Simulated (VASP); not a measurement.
Calculation: PBE GGA, VASP's PBE PAW potentials (set 64) (plane waves; VASP).

A VASP calculation is set up with these files.

**INCAR**
```
SYSTEM = SnTe
PREC = Accurate
ENCUT = 400
EDIFF = 1E-6
NELM = 100
ALGO = Normal
LREAL = .FALSE.
LASPH = .TRUE.
ISMEAR = 0
SIGMA = 0.05
GGA = PE
LMAXMIX = 4
LWAVE = .FALSE.
LCHARG = .FALSE.
ISIF = 2
KSPACING = 0.35
KGAMMA = .TRUE.
```

### POSCAR
```
SnTe
1
    0.0000000000     3.2232000000     3.2232000000
    3.2232000000     0.0000000000     3.2232000000
    3.2232000000     3.2232000000     0.0000000000
Sn Te
1 1
Direct
  0.0000000000   0.0000000000   0.0000000000
  0.5000000000   0.5000000000   0.5000000000
```

POTCAR, in this order: Sn_d Te (PBE.64 set). Program: vasp_std.

Output

**OSZICAR**
```
       N       E                     dE             d eps       ncg     rms          rms(c)
DAV:   1     0.106773521923E+03    0.10677E+03   -0.86662E+03   280   0.137E+03
DAV:   2     0.561583530641E+00   -0.10621E+03   -0.10410E+03   304   0.293E+02
DAV:   3    -0.743430782840E+01   -0.79959E+01   -0.78526E+01   364   0.853E+01
DAV:   4    -0.763235400527E+01   -0.19805E+00   -0.19802E+00   324   0.151E+01
DAV:   5    -0.763970175735E+01   -0.73478E-02   -0.73477E-02   376   0.261E+00    0.413E+00
DAV:   6    -0.756484029322E+01    0.74861E-01   -0.19411E-01   354   0.314E+00    0.263E+00
DAV:   7    -0.756559923363E+01   -0.75894E-03   -0.61319E-02   330   0.135E+00    0.882E-01
DAV:   8    -0.756633581007E+01   -0.73658E-03   -0.74569E-03   322   0.799E-01    0.173E-01
DAV:   9    -0.756646377659E+01   -0.12797E-03   -0.76310E-04   350   0.269E-01    0.373E-02
DAV:  10    -0.756647092700E+01   -0.71504E-05   -0.96229E-05   316   0.845E-02    0.263E-02
DAV:  11    -0.756647923973E+01   -0.83127E-05   -0.39277E-05   286   0.493E-02    0.228E-02
DAV:  12    -0.756647921974E+01    0.19987E-07   -0.23658E-06   334   0.998E-03
   1 F= -.75664792E+01 E0= -.75664792E+01  d E =-.245367E-16
```

### OUTCAR
```
------------------------ aborting loop because EDIFF is reached ----------------------------------------
  FORCE on cell =-STRESS in cart. coord.  units (eV):
  Direction    XX          YY          ZZ          XY          YZ          ZX
  --------------------------------------------------------------------------------------
  Total       -0.3132881     -0.3132881     -0.3132881     -0.0000000      0.0000000     -0.0000000
  in kB       -7.4948472     -7.4948472     -7.4948472     -0.0000000      0.0000000     -0.0000000
  external PRESSURE =      -7.4948472 kB  Pullay stress =       0.0000000 kB
  volume of cell :       66.97
      direct lattice vectors                 reciprocal lattice vectors
     0.000000000  3.223200000  3.223200000    -0.155125341  0.155125341  0.155125341
     3.223200000  0.000000000  3.223200000     0.155125341 -0.155125341  0.155125341
     3.223200000  3.223200000  0.000000000     0.155125341  0.155125341 -0.155125341
 POSITION                                       TOTAL-FORCE (eV/Angst)
 -----------------------------------------------------------------------------------
      0.00000      0.00000      0.00000         0.000000     -0.000000      0.000000
      3.22320      3.22320      3.22320        -0.000000      0.000000     -0.000000
 -----------------------------------------------------------------------------------
    total drift:                               -0.000000      0.000000      0.000000
  FREE ENERGIE OF THE ION-ELECTRON SYSTEM (eV)
  ---------------------------------------------------
  free  energy   TOTEN  =        -7.5664792197 eV

  energy  without entropy=       -7.5664792197  energy(sigma->0) =       -7.56647922
```
(Selected blocks of OUTCAR.)

**OUTCAR**
```
 val. band max:        5.7249730197   @ k =  -0.2000   0.2000   0.0000

 cond. band min:       6.6557551912   @ k =   0.4000   0.0000   0.0000


 Fermi energy:         6.0095010325

 k-point     1 :       0.0000    0.0000    0.0000
  band No.  band energies     occupation
      1     -15.7641      2.00000
      2     -15.7641      2.00000
      3     -15.7614      2.00000
      4     -15.7614      2.00000
      5     -15.7614      2.00000
      6      -6.1919      2.00000
      7       1.1914      2.00000
      8       4.1652      2.00000
      9       4.1652      2.00000
     10       4.1652      2.00000
     11       9.3290      0.00000
     12       9.3290      0.00000
     13       9.3290      0.00000
     14      10.9996      0.00000

 k-point     2 :       0.2000    0.0000    0.0000
  band No.  band energies     occupation
      1     -15.7652      2.00000
      2     -15.7652      2.00000
      3     -15.7609      2.00000
      4     -15.7597      2.00000
      5     -15.7597      2.00000
      6      -5.8977      2.00000
      7       0.0134      2.00000
      8       4.2290      2.00000
      9       4.2290      2.00000
     10       4.8988      2.00000
     11       8.1071      0.00000
     12       8.1113      0.00000
     13       8.1113      0.00000
     14      11.0812      0.00000

 k-point     3 :       0.4000    0.0000    0.0000
  band No.  band energies     occupation
      1     -15.7674      2.00000
      2     -15.7673      2.00000
      3     -15.7602      2.00000
      4     -15.7566      2.00000
      5     -15.7566      2.00000
      6      -5.2370      2.00000
      7      -1.5739      2.00000
      8       4.4290      2.00000
      9       4.4290      2.00000
     10       5.7137      2.00000
     11       6.6558      0.00000
     12       6.8011      0.00000
     13       6.8011      0.00000
     14      12.7301      0.00000

 k-point     4 :       0.2000    0.2000    0.0000
  band No.  band energies     occupation
...
```

Unless said otherwise, spin-orbit coupling is left out, though it shifts the bands of the heavy elements here.

The compound is SnTe in the rock salt structure, which distorts at low temperature. The cell was not relaxed at this level. The run is one of a series of settings (KGAMMA = .TRUE., KSPACING = 0.35, KPOINTS file removed against the base run), some of them coarse on purpose. Here the spacing gives a Γ-centred 5×5×5 mesh, which misses the L point, where the band edges of SnTe lie. The valence band maximum and conduction band minimum printed above are only those of the mesh, and the gap between them is far too large.
